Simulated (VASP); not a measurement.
All values below come from PBE GGA, VASP's PBE PAW potentials (set 64) (plane waves; VASP).

VASP input:

### INCAR
```
SYSTEM = Ag(110) slab
PREC = Normal
ENCUT = 400
EDIFF = 1E-6
NELM = 100
ALGO = Normal
LREAL = .FALSE.
LASPH = .TRUE.
ISMEAR = 1
SIGMA = 0.1
GGA = PE
LMAXMIX = 4
LWAVE = .FALSE.
LCHARG = .FALSE.
NELMIN = 4
LDIPOL = .TRUE.
IDIPOL = 3
DIPOL = 0.5 0.5 0.5
LVHAR = .TRUE.
LORBIT = 11
```

File KPOINTS:
```
Regular mesh
0
G
  9 7 1
0 0 0
```

### POSCAR
```
Ag(110) slab
26.9416050
  0.1088541833   0.0000000000   0.0000000000
  0.0000000000   0.1539430483   0.0000000000
  0.0000000000   0.0000000000   1.0000000022
Ag
8
Cart
  0.0000000000   0.0000000000   0.3117367363
  0.0544270917   0.0769715241   0.3615854183
  0.0000000000   0.0000000000   0.4184696503
  0.0544270917   0.0769715241   0.4722391262
  0.0000000000   0.0000000000   0.5277608759
  0.0544270917   0.0769715241   0.5815303519
  0.0000000000   0.0000000000   0.6384145839
  0.0544270917   0.0769715241   0.6882632659
```

POTCAR, in this order: Ag (PBE.64 set). Program: vasp_std. Read from the step before: WAVECAR.

Output

### OSZICAR
```
       N       E                     dE             d eps       ncg     rms          rms(c)
DAV:   1    -0.204577489326E+02   -0.20458E+02   -0.21593E-06  1472   0.882E-03    0.144E-03
DAV:   2    -0.204577489677E+02   -0.35072E-07   -0.31497E-07  1180   0.587E-03    0.615E-04
DAV:   3    -0.204577489784E+02   -0.10699E-07   -0.70631E-08  1120   0.171E-03    0.334E-04
DAV:   4    -0.204577489748E+02    0.36071E-08   -0.14499E-08  1080   0.676E-04
   1 F= -.20457749E+02 E0= -.20456923E+02  d E =-.247919E-02
```

OUTCAR:
```
------------------------ aborting loop because EDIFF is reached ----------------------------------------
  FORCE on cell =-STRESS in cart. coord.  units (eV):
  Direction    XX          YY          ZZ          XY          YZ          ZX
  --------------------------------------------------------------------------------------
  Total       -2.0269857     -2.0638787     -0.5679377      0.0000000      0.0000000      0.0000000
  in kB       -9.9102742    -10.0906503     -2.7767428      0.0000000      0.0000000      0.0000000
  external PRESSURE =      -7.5925558 kB  Pullay stress =       0.0000000 kB
  volume of cell :      327.70
      direct lattice vectors                 reciprocal lattice vectors
     2.932706409  0.000000000  0.000000000     0.340981967  0.000000000  0.000000000
     0.000000000  4.147472799  0.000000000     0.000000000  0.241110683  0.000000000
     0.000000000  0.000000000 26.941605058     0.000000000  0.000000000  0.037117313
 POSITION                                       TOTAL-FORCE (eV/Angst)
 -----------------------------------------------------------------------------------
      0.00000      0.00000      8.39869         0.000000      0.000000      0.008589
      1.46635      2.07374      9.74169         0.000000      0.000000      0.012936
      0.00000      0.00000     11.27424         0.000000      0.000000      0.019288
      1.46635      2.07374     12.72288         0.000000      0.000000     -0.020558
      0.00000      0.00000     14.21873         0.000000      0.000000      0.020558
      1.46635      2.07374     15.66736         0.000000      0.000000     -0.019288
      0.00000      0.00000     17.19991         0.000000      0.000000     -0.012936
      1.46635      2.07374     18.54292         0.000000      0.000000     -0.008589
 -----------------------------------------------------------------------------------
    total drift:                                0.000000     -0.000000      0.000000
  FREE ENERGIE OF THE ION-ELECTRON SYSTEM (eV)
  ---------------------------------------------------
  free  energy   TOTEN  =       -20.4577489748 eV

  energy  without entropy=      -20.4552697862  energy(sigma->0) =      -20.45692258

 total charge

# of ion       s       p       d       tot
------------------------------------------
    1        0.417   0.167   9.207   9.792
    2        0.409   0.254   9.160   9.823
    3        0.405   0.266   9.161   9.832
    4        0.404   0.268   9.157   9.829
    5        0.404   0.268   9.157   9.829
    6        0.405   0.266   9.161   9.832
    7        0.409   0.254   9.160   9.823
    8        0.417   0.167   9.207   9.792
--------------------------------------------------
tot          3.270   1.912  73.370  78.552
```
(Selected blocks of OUTCAR.)

The cell is a thin slab with vacuum, built from Ag (fcc): (110) face.
